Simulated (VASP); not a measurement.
# Ge under a change of volume

How do the elastic response and the band edges of Ge follow a change of volume?

Main program and level: VASP 6.6.1; PBEsol; plane waves and PAW (Ge_d), in the first sound run; inputs show where later runs differ.

**1. The starting structure**

The structure is cubic, space group Fd-3m (No. 227). The conventional cell has a = 5.658 Å, b = 5.658 Å, c = 5.658 Å, α = 90.00°, β = 90.00°, γ = 90.00°. Nearest to Ge lie 4 Ge at 2.45 Å.

**2. Relax the crystal, PBEsol**

The series starts from the cell that this level prefers, so that zero strain is near zero stress.

Level: PBEsol; plane waves and PAW (Ge_d).

INCAR reads:

```
SYSTEM = Ge
PREC = Accurate
ENCUT = 470
EDIFF = 1E-07
NELM = 120
ISMEAR = 0
SIGMA = 0.02
LREAL = .FALSE.
ALGO = Normal
GGA = PS
NBANDS = 20
LASPH = .TRUE.
LORBIT = 11
LWAVE = .FALSE.
LCHARG = .FALSE.
KPAR = 16
IBRION = 2
NSW = 40
ISIF = 3
EDIFFG = -0.005
POTIM = 0.4
```

POSCAR reads:

```
Ge
1.0
    0.0000000000      2.8290000000      2.8290000000
    2.8290000000      0.0000000000      2.8290000000
    2.8290000000      2.8290000000      0.0000000000
Ge
2
Direct
    0.0000000000      0.0000000000      0.0000000000
    0.2500000000      0.2500000000      0.2500000000
```

KPOINTS reads:

```
Automatic mesh
0
Gamma
9 9 9
0 0 0
```

PAW data sets: Ge_d (PBE family, release 64).

Command:

```console
$ mpirun -np 16 vasp_std
```

The program printed:

```text
[banner, memory and clock lines left out]
running   16 mpi-ranks, on    1 nodes
[...]
|                                                                             |
|           W    W    AA    RRRRR   N    N  II  N    N   GGGG   !!!           |
|           W    W   A  A   R    R  NN   N  II  NN   N  G    G  !!!           |
|           W    W  A    A  R    R  N N  N  II  N N  N  G       !!!           |
|           W WW W  AAAAAA  RRRRR   N  N N  II  N  N N  G  GGG   !            |
|           WW  WW  A    A  R   R   N   NN  II  N   NN  G    G                |
|           W    W  A    A  R    R  N    N  II  N    N   GGGG   !!!           |
|                                                                             |
|     For optimal performance we recommend to set                             |
|       NCORE = 2 up to number-of-cores-per-socket                            |
|     NCORE specifies how many cores store one orbital (NPAR=cpu/NCORE).      |
|     This setting can greatly improve the performance of VASP for DFT.       |
[...]
DAV:  12    -0.986720076845E+01    0.32590E-06   -0.11601E-06  1832   0.202E-02    0.292E-04
DAV:  13    -0.986720072505E+01    0.43401E-07   -0.25219E-08   972   0.191E-03
   1 F= -.98672007E+01 E0= -.98671766E+01  d E =-.986720E+01
[...]
N       E                     dE             d eps       ncg     rms          rms(c)
DAV:   1    -0.987787164621E+01   -0.10671E-01   -0.13955E-01  1916   0.728E+00    0.599E-01
DAV:   2    -0.987012960994E+01    0.77420E-02   -0.10020E-02  1828   0.195E+00    0.297E-01
DAV:   3    -0.986767341153E+01    0.24562E-02   -0.38716E-03  1868   0.106E+00    0.698E-02
DAV:   4    -0.986749086421E+01    0.18255E-03   -0.46365E-04  1808   0.414E-01    0.149E-02
DAV:   5    -0.986748796901E+01    0.28952E-05   -0.30941E-05  1652   0.104E-01    0.107E-02
DAV:   6    -0.986748735535E+01    0.61366E-06   -0.18381E-06  1796   0.239E-02    0.613E-04
DAV:   7    -0.986748727221E+01    0.83139E-07   -0.95221E-08   964   0.523E-03
   2 F= -.98674873E+01 E0= -.98674661E+01  d E =-.286547E-03
 trial-energy change:   -0.000287  1 .order   -0.000299   -0.000583   -0.000016
 step:   1.0321(harm=  1.0277)  dis= 0.00000  next Energy=    -9.867488 (dE=-0.287E-03)
 reached required accuracy - stopping structural energy minimisation
```

It took 9.4 s on 16 MPI ranks of AMD EPYC 7R43, shared host; peak memory 2.4 GiB; 95 s of CPU time.

The logs omit lines about the potential files and the build; timing stands in the text.

OUTCAR, selected parts (step 2):

```text
  Total        0.0027004      0.0027004      0.0027004      0.0000000      0.0000000      0.0000000
  in kB        0.0949943      0.0949943      0.0949943      0.0000000      0.0000000      0.0000000
  external PRESSURE =       0.0949943 kB  Pullay stress =       0.0000000 kB

 POSITION                                       TOTAL-FORCE (eV/Angst)
 -----------------------------------------------------------------------------------
      2.83448      0.00000      2.83448         0.000000      0.000000      0.000000
      1.41724      1.41724      1.41724        -0.000000     -0.000000     -0.000000
 -----------------------------------------------------------------------------------
    total drift:                                0.000000      0.000000      0.000000

  FREE ENERGIE OF THE ION-ELECTRON SYSTEM (eV)
  ---------------------------------------------------
  free  energy   TOTEN  =        -9.8674872722 eV

  energy  without entropy=       -9.8674449503  energy(sigma->0) =       -9.86746611

 reached required accuracy - stopping structural energy minimisation

[... 3 further parts left out ...]
[key lines of the parts left out:]
E-fermi :   4.8111
```

Read from the output:

| Quantity | Value |
| --- | --- |
| energy(sigma→0) of the program | -9.8675 eV |
| stress, compression positive | xx, yy, zz 0.01, 0.01, 0.01 GPa |
| volume | 45.546 Å³ |
| ionic steps | 2 |

**3. Relax at fixed volume, PBEsol**

One member in full: the volume is scaled by 0.985, and the cell is held.

Level: PBEsol; plane waves and PAW (Ge_d).

Edit INCAR of step 2 so:

```diff
@@ -15,7 +15,8 @@
 LCHARG = .FALSE.
-KPAR = 16
+KPAR = 4
 IBRION = 2
 NSW = 40
-ISIF = 3
-EDIFFG = -0.005
+ISIF = 2
+EDIFFG = -0.004
 POTIM = 0.4
+MAXMIX = 40
```

POSCAR reads:

```
Ge
1.0
    0.0000000000      2.8202335014      2.8202335014
    2.8202335014      0.0000000000      2.8202335014
    2.8202335014      2.8202335014      0.0000000000
Ge
2
Direct
    0.0000000000      0.0000000000      0.0000000000
    0.2500000000      0.2500000000      0.2500000000
```

KPOINTS is that of step 2.

Command:

```console
$ mpirun -np 4 vasp_std
```

The program printed:

```text
[banner, memory and clock lines left out]
running    4 mpi-ranks, on    1 nodes
[...]
[... a notice as in an earlier step ...]

 LDA part: xc-table for (Slater+PW92), standard interpolation
 POSCAR, INCAR and KPOINTS ok, starting setup
[...]
entering main loop
       N       E                     dE             d eps       ncg     rms          rms(c)
DAV:   1     0.173606324743E+03    0.17361E+03   -0.13953E+04  1496   0.363E+03
DAV:   2     0.138989341255E+02   -0.15971E+03   -0.15603E+03  1400   0.567E+02
DAV:   3    -0.929914157850E+01   -0.23198E+02   -0.23026E+02  1592   0.139E+02
DAV:   4    -0.100098002797E+02   -0.71066E+00   -0.71028E+00  1572   0.288E+01
[...]
DAV:  11    -0.986488430135E+01   -0.89129E-06   -0.57202E-06  1896   0.394E-02    0.180E-03
DAV:  12    -0.986488400358E+01    0.29777E-06   -0.10375E-06  1856   0.192E-02    0.276E-04
DAV:  13    -0.986488395839E+01    0.45193E-07   -0.23145E-08   960   0.168E-03
   1 F= -.98648840E+01 E0= -.98648833E+01  d E =-.986488E+01
[...]
reached required accuracy - stopping structural energy minimisation
```

Wall time 10 s (4 MPI ranks); peak memory 0.5 GiB; 27 s of CPU time.

OUTCAR, selected parts (step 3):

```text
  Total        0.2679513      0.2679513      0.2679513      0.0000000     -0.0000000      0.0000000
  in kB        9.5693236      9.5693236      9.5693236      0.0000000     -0.0000000      0.0000000
  external PRESSURE =       9.5693236 kB  Pullay stress =       0.0000000 kB

 POSITION                                       TOTAL-FORCE (eV/Angst)
 -----------------------------------------------------------------------------------
      0.00000      0.00000      0.00000        -0.000000     -0.000000     -0.000000
      1.41012      1.41012      1.41012         0.000000      0.000000      0.000000
 -----------------------------------------------------------------------------------
    total drift:                                0.000000      0.000000      0.000000

  FREE ENERGIE OF THE ION-ELECTRON SYSTEM (eV)
  ---------------------------------------------------
  free  energy   TOTEN  =        -9.8648839584 eV

  energy  without entropy=       -9.8648826962  energy(sigma->0) =       -9.86488333

[... 2 parts as in an earlier step ...]

[... 2 further parts left out ...]
[key lines of the parts left out:]
E-fermi :   4.9934
```

Read from the output:

- energy(sigma→0) of the program: -9.8649 eV
- stress, compression positive: xx, yy, zz 0.96, 0.96, 0.96 GPa
- ionic steps: 1

**4. Band edges, TB-mBJ with spin-orbit coupling**

Short lines in KPOINTS_OPT sample the zone centre, for masses, and the other valleys.

Level: TB-mBJ, spin-orbit coupling; plane waves and PAW (Ge_d).

TB-mBJ has no energy functional, so the total energy, stress and pressure in this output mean nothing.

INCAR reads:

```
SYSTEM = Ge
PREC = Accurate
ENCUT = 470
EDIFF = 1E-06
NELM = 150
ISMEAR = 0
SIGMA = 0.02
LREAL = .FALSE.
ALGO = Normal
METAGGA = MBJ
LASPH = .TRUE.
LNONCOLLINEAR = .TRUE.
MAGMOM = 0 0 0 0 0 0
NBANDS = 38
GGA_COMPAT = .FALSE.
LSORBIT = .TRUE.
LWAVE = .FALSE.
LCHARG = .FALSE.
KPAR = 4
```

POSCAR is that of step 3.

KPOINTS reads:

```
Automatic mesh
0
Gamma
7 7 7
0 0 0
```

KPOINTS_OPT reads:

```
Line mode
6
Line-mode
Reciprocal
  0.00000000   0.00000000   0.00000000
  0.02244271   0.02244271   0.00000000

  0.00000000   0.00000000   0.00000000
  0.00000000  -0.02244271  -0.02244271

  0.31000000   0.31000000   0.00000000
  0.50000000   0.50000000   0.00000000

  0.00000000   0.31000000   0.31000000
  0.00000000   0.50000000   0.50000000

  0.45000000   0.45000000   0.45000000
  0.50000000   0.50000000   0.50000000

  0.45000000   0.00000000   0.00000000
  0.50000000   0.00000000   0.00000000

  0.42500000   0.42500000   0.00000000
  0.42500000   0.44744271   0.02244271

  0.50000000   0.50000000   0.50000000
  0.48413061   0.51586939   0.50000000
```

Command:

```console
$ mpirun -np 4 vasp_ncl
```

The program printed:

```text
[banner, memory and clock lines left out]
running    4 mpi-ranks, on    1 nodes
[...]
[... a notice as in an earlier step ...]

 LDA part: xc-table for (None), standard interpolation
 POSCAR, INCAR and KPOINTS ok, starting setup
[...]
entering main loop
       N       E                     dE             d eps       ncg     rms          rms(c)
DAV:   1     0.478180892275E+03    0.47818E+03   -0.12769E+04  1844   0.377E+03
DAV:   2     0.262752528164E+03   -0.21543E+03   -0.20775E+03  1520   0.822E+02
DAV:   3     0.221324922611E+03   -0.41428E+02   -0.41005E+02  1650   0.197E+02
DAV:   4     0.219117379706E+03   -0.22075E+01   -0.22017E+01  1814   0.542E+01
[...]
DAV:  30     0.219566731699E+03    0.30725E-05   -0.17996E-11   760   0.467E-05    0.513E-06
DAV:  31     0.219566730352E+03   -0.13463E-05   -0.54305E-12   760   0.309E-05    0.268E-06
DAV:  32     0.219566730414E+03    0.61702E-07   -0.26655E-12   760   0.145E-05
   1 F= 0.21956673E+03 E0= 0.21956673E+03  d E =-.207544E-37  mag=    -0.0000    -0.0000     0.0000
 Start KPOINTS_OPT (optional k-point list driver)
k-point batch [1-20\48]
       N       E                     dE             ncg
DAV:   1    -0.270510988434E+04   -0.87257E+04     1840
DAV:   2    -0.692613456172E+04   -0.42210E+04     1520
DAV:   3    -0.774375400687E+04   -0.81762E+03     1740
DAV:   4    -0.778769879422E+04   -0.43945E+02     1716
[...]
DAV:   8    -0.778874425670E+04   -0.53797E-04     1892
DAV:   9    -0.778874425916E+04   -0.24576E-05     1216
DAV:  10    -0.778874425928E+04   -0.12703E-06      892
[...]
k-point batch [41-48\48]
       N       E                     dE             ncg
DAV:   1     0.834719983977E+04   -0.73289E+04      760
DAV:   2     0.667360454085E+04   -0.16736E+04      608
DAV:   3     0.636284748676E+04   -0.31076E+03      664
DAV:   4     0.634643397076E+04   -0.16414E+02      680
[...]
DAV:   8     0.634598335890E+04   -0.35145E-04      776
DAV:   9     0.634598335672E+04   -0.21878E-05      560
DAV:  10     0.634598335659E+04   -0.12827E-06      464
```

It took 2.4 min on 4 MPI ranks; peak memory 1.1 GiB.

From OUTCAR (step 4):

```text
  LATTYP: Found a face centered cubic cell.
 ALAT       =     5.6404670028

 Subroutine GETGRP returns: Found 48 space group operations
 (whereof 24 operations were pure point group operations)

The static configuration has the point symmetry T_d .
 The point group associated with its full space group is O_h .

 Found     20 irreducible k-points:

   k-points           NKPTS =     20   k-points in BZ     NKDIM =     20   number of bands    NBANDS=     38

   dimension x,y,z NGX =    28 NGY =   28 NGZ =   28
   dimension x,y,z NGXF=    56 NGYF=   56 NGZF=   56

   ENCUT  =  470.0 eV  34.54 Ry    5.88 a.u.   7.05  7.05  7.05*2*pi/ulx,y,z

   NELECT =      28.0000    total number of electrons

 E-fermi :   5.3810

 k-point     1 :       0.0000    0.0000    0.0000
  band No.  band energies     occupation
    ...
     24       4.9288      1.00000
     25       5.2054      1.00000
     26       5.2054      1.00000
     27       5.2054      1.00000
     28       5.2054      1.00000
     29       5.9668      0.00000
     30       5.9668      0.00000
     31       7.8023      0.00000
     32       7.8023      0.00000
     33       8.0025      0.00000
    ...

 k-point     2 :       0.1429    0.0000    0.0000
  band No.  band energies     occupation
    ...
     24       2.6494      1.00000
     25       4.6282      1.00000
     26       4.6282      1.00000
     27       4.8069      1.00000
     28       4.8069      1.00000
     29       6.6834      0.00000
     30       6.6834      0.00000
     31       8.4133      0.00000
     32       8.4134      0.00000
     33       8.5483      0.00000
    ...

  Total     -210.7310323   -210.7310323   -210.7310323     -0.0000000      0.0000000     -0.0000000
  in kB    -7525.8209138  -7525.8209138  -7525.8209138     -0.0000000      0.0000000     -0.0000000
  external PRESSURE =   -7525.8209138 kB  Pullay stress =       0.0000000 kB

  FREE ENERGIE OF THE ION-ELECTRON SYSTEM (eV)
  ---------------------------------------------------
  free  energy   TOTEN  =       219.5667304139 eV

  energy  without entropy=      219.5667304139  energy(sigma->0) =      219.56673041

 Spin-Orbit-Coupling matrix elements
 Ion:    1  E_soc:     -0.0170067
 Ion:    2  E_soc:     -0.0170067

[... 2 parts as in an earlier step ...]

[... 7 further parts left out ...]
```

**5. Band edges, r2SCAN**

Short lines in KPOINTS_OPT sample the zone centre, for masses, and the other valleys.

Level: r2SCAN; plane waves and PAW (Ge_d).

INCAR reads:

```
SYSTEM = Ge
PREC = Accurate
ENCUT = 470
EDIFF = 1E-06
NELM = 100
ISMEAR = 0
SIGMA = 0.02
LREAL = .FALSE.
ALGO = Normal
METAGGA = R2SCAN
LASPH = .TRUE.
NBANDS = 19
LWAVE = .FALSE.
LCHARG = .FALSE.
KPAR = 4
```

POSCAR is that of step 4.

KPOINTS is that of step 4.

KPOINTS_OPT is that of step 4.

Command:

```console
$ mpirun -np 4 vasp_std
```

The program printed:

```text
[... set-up lines as in an earlier step ...]
 entering main loop
       N       E                     dE             d eps       ncg     rms          rms(c)
DAV:   1     0.151965521495E+03    0.15197E+03   -0.14640E+04   774   0.387E+03
DAV:   2    -0.742457903274E+01   -0.15939E+03   -0.15583E+03   763   0.568E+02
DAV:   3    -0.296966215778E+02   -0.22272E+02   -0.22092E+02   841   0.146E+02
DAV:   4    -0.303999280046E+02   -0.70331E+00   -0.70259E+00   841   0.304E+01
[...]
DAV:  12    -0.277200587621E+02   -0.51432E-05   -0.26663E-05   938   0.907E-02    0.356E-03
DAV:  13    -0.277200611603E+02   -0.23983E-05   -0.27708E-06   675   0.329E-02    0.192E-03
DAV:  14    -0.277200607720E+02    0.38834E-06   -0.11156E-06   416   0.193E-02
   1 F= -.27720061E+02 E0= -.27720061E+02  d E =-.268139E-12
 Start KPOINTS_OPT (optional k-point list driver)
k-point batch [1-20\48]
       N       E                     dE             ncg
DAV:   1    -0.444988508188E+04   -0.11817E+05      799
DAV:   2    -0.763881245996E+04   -0.31889E+04      760
DAV:   3    -0.809812829418E+04   -0.45932E+03      865
DAV:   4    -0.811287833793E+04   -0.14750E+02      832
DAV:   5    -0.811312894347E+04   -0.25061E+00      810
DAV:   6    -0.811313656797E+04   -0.76245E-02      850
DAV:   7    -0.811313691127E+04   -0.34330E-03      887
DAV:   8    -0.811313692227E+04   -0.11003E-04      725
DAV:   9    -0.811313692283E+04   -0.55406E-06      416
[...]
k-point batch [41-48\48]
       N       E                     dE             ncg
DAV:   1     0.813708603009E+04   -0.85054E+04      307
DAV:   2     0.685588328934E+04   -0.12812E+04      312
DAV:   3     0.667675641329E+04   -0.17913E+03      322
DAV:   4     0.667150156480E+04   -0.52548E+01      349
DAV:   5     0.667140732613E+04   -0.94239E-01      352
DAV:   6     0.667140434184E+04   -0.29843E-02      340
DAV:   7     0.667140419431E+04   -0.14753E-03      392
DAV:   8     0.667140418977E+04   -0.45413E-05      322
DAV:   9     0.667140418957E+04   -0.19660E-06      224
```

Wall time 51 s (4 MPI ranks); peak memory 0.51 GiB; 2.3 min of CPU time.

From OUTCAR (step 5):

```text
  Total        0.2969276      0.2969276      0.2969276     -0.0000000      0.0000000     -0.0000000
  in kB       10.6041511     10.6041511     10.6041511     -0.0000000      0.0000000     -0.0000000
  external PRESSURE =      10.6041511 kB  Pullay stress =       0.0000000 kB

 POSITION                                       TOTAL-FORCE (eV/Angst)
 -----------------------------------------------------------------------------------
      0.00000      0.00000      0.00000         0.000000      0.000000      0.000000
      1.41012      1.41012      1.41012        -0.000000     -0.000000     -0.000000
 -----------------------------------------------------------------------------------
    total drift:                                0.000000      0.000000      0.000000

  FREE ENERGIE OF THE ION-ELECTRON SYSTEM (eV)
  ---------------------------------------------------
  free  energy   TOTEN  =       -27.7200607720 eV

  energy  without entropy=      -27.7200607720  energy(sigma->0) =      -27.72006077

[... 1 part as in an earlier step ...]

[... 2 further parts left out ...]
[key lines of the parts left out:]
E-fermi :   4.9843
```

Numbers from this step:

| Property | Result |
| --- | --- |
| energy(sigma→0) of the program | -27.7201 eV |
| stress, compression positive | xx, yy, zz 1.06, 1.06, 1.06 GPa |

The run ends at a pressure of 1.06 GPa.

(Continued in part 2 of 2.)

[Lines on the potential files, build, host, timing and source positions are cut from VASP's logs without a mark.]

[Logs are printed without paths, hosts, clocks, repeated set-up lines and the standing remarks that a program may print on its own settings, such as how far it seeks lower states.]

[Hosts, paths, dates, database ids (printed as entryN), source tags and the programs' standing remarks are cut or masked in the printed files.]

[In band tables of VASP the shares of atoms and orbitals are scaled to a sum of 1 inside the atoms' spheres.]
